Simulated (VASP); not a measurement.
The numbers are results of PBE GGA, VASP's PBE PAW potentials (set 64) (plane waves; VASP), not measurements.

VASP input:

POSCAR:
```
Ga31ZnSb32
1.0
 12.4495035576   0.0000000000   0.0000000000
  0.0000000000  12.4495035576   0.0000000000
  0.0000000000   0.0000000000  12.4495035576
Ga Sb Zn
31 32 1
Direct
  0.5000000000   0.0000000000   0.0000000000
  0.7500000000   0.2500000000   0.0000000000
  0.7500000000   0.0000000000   0.2500000000
  0.0000000000   0.0000000000   0.0000000000
  0.2500000000   0.2500000000   0.0000000000
  0.5000000000   0.5000000000   0.0000000000
  0.7500000000   0.7500000000   0.0000000000
  0.2500000000   0.0000000000   0.2500000000
  0.5000000000   0.2500000000   0.2500000000
  0.7500000000   0.5000000000   0.2500000000
  0.5000000000   0.0000000000   0.5000000000
  0.7500000000   0.2500000000   0.5000000000
  0.7500000000   0.0000000000   0.7500000000
  0.0000000000   0.5000000000   0.0000000000
  0.2500000000   0.7500000000   0.0000000000
  0.0000000000   0.2500000000   0.2500000000
  0.2500000000   0.5000000000   0.2500000000
  0.5000000000   0.7500000000   0.2500000000
  0.0000000000   0.0000000000   0.5000000000
  0.2500000000   0.2500000000   0.5000000000
  0.7500000000   0.7500000000   0.5000000000
  0.2500000000   0.0000000000   0.7500000000
  0.5000000000   0.2500000000   0.7500000000
  0.7500000000   0.5000000000   0.7500000000
  0.0000000000   0.7500000000   0.2500000000
  0.0000000000   0.5000000000   0.5000000000
  0.2500000000   0.7500000000   0.5000000000
  0.0000000000   0.2500000000   0.7500000000
  0.2500000000   0.5000000000   0.7500000000
  0.5000000000   0.7500000000   0.7500000000
  0.0000000000   0.7500000000   0.7500000000
  0.6250000000   0.1250000000   0.1250000000
  0.8750000000   0.3750000000   0.1250000000
  0.8750000000   0.1250000000   0.3750000000
  0.1250000000   0.1250000000   0.1250000000
  0.3750000000   0.3750000000   0.1250000000
  0.6250000000   0.6250000000   0.1250000000
  0.8750000000   0.8750000000   0.1250000000
  0.3750000000   0.1250000000   0.3750000000
  0.6253820000   0.3788300000   0.3782570000
  0.8750000000   0.6250000000   0.3750000000
  0.6250000000   0.1250000000   0.6250000000
  0.8750000000   0.3750000000   0.6250000000
  0.8750000000   0.1250000000   0.8750000000
  0.1250000000   0.6250000000   0.1250000000
  0.3750000000   0.8750000000   0.1250000000
  0.1250000000   0.3750000000   0.3750000000
  0.3758670000   0.6265640000   0.3753310000
  0.6250000000   0.8750000000   0.3750000000
  0.1250000000   0.1250000000   0.6250000000
  0.3759950000   0.3788390000   0.6263570000
  0.6230490000   0.6216430000   0.6264250000
  0.8750000000   0.8750000000   0.6250000000
  0.3750000000   0.1250000000   0.8750000000
  0.6250000000   0.3750000000   0.8750000000
  0.8750000000   0.6250000000   0.8750000000
  0.1250000000   0.8750000000   0.3750000000
  0.1250000000   0.6250000000   0.6250000000
  0.3750000000   0.8750000000   0.6250000000
  0.1250000000   0.3750000000   0.8750000000
  0.3750000000   0.6250000000   0.8750000000
  0.6250000000   0.8750000000   0.8750000000
  0.1250000000   0.8750000000   0.8750000000
  0.4995640000   0.4977410000   0.5031610000
```

KPOINTS:
```
Automatic
0
gamma
 1 1 1
0 0 0
```

### INCAR
```
LREAL  =  Auto
ENCUT  =  400
EDIFF  =  1E-5   # SCF stop (eV)
SIGMA  =  0.05   # width (eV)
LASPH  =  T
ISMEAR  =  0
PREC  =  Normal
ISIF  =  2   # forces and stress, cell fixed
IBRION  =  2   # conjugate gradients
LWAVE  =  F
LCHARG  =  F
NELM  =  100   # most electronic steps
NSW  =  60   # most ionic steps
GGA  =  PE
NELMIN  =  4
SYSTEM  =  Ga31ZnSb32
ISYM  =  0
NELECT  =  264.0
LMAXMIX  =  4   # l cut-off of mixed one-centre charges
EDIFFG  =  -0.03   # ionic stop
ALGO  =  Fast   # Davidson, then RMM-DIIS
```

POTCAR, in this order: Ga Sb Zn (PBE.64 set). Program: vasp_gam.

The cell is charged, with a uniform compensating background. The supercell is sampled at Γ alone, which is coarse: total energies, pressure and levels can be off, energies of defects by several tenths of an eV.

### Question
Predict the energy per atom (σ→0).

### Answer

- energy per atom (σ→0) = -3615 meV/atom

File OSZICAR:
```
...
RMM:   4    -0.231370956821E+03   -0.81756E-06   -0.79495E-06   181   0.559E-03
  10 F= -.23137096E+03 E0= -.23133334E+03  d E =-.103241E-02
       N       E                     dE             d eps       ncg     rms          rms(c)
DAV:   1    -0.231371322045E+03   -0.36604E-03   -0.47893E-02   340   0.387E-01    0.535E-02
RMM:   2    -0.231371458780E+03   -0.13674E-03   -0.15636E-03   330   0.700E-02    0.196E-02
RMM:   3    -0.231371481662E+03   -0.22881E-04   -0.24000E-04   341   0.289E-02    0.870E-03
RMM:   4    -0.231371485031E+03   -0.33699E-05   -0.42930E-05   229   0.125E-02
  11 F= -.23137149E+03 E0= -.23133392E+03  d E =-.528210E-03
```

The cell is a supercell with a defect, built from GaSb (zinc blende): Zn_Ga, charge +1. The run is not spin-polarised, so no state with unpaired spins was tried.
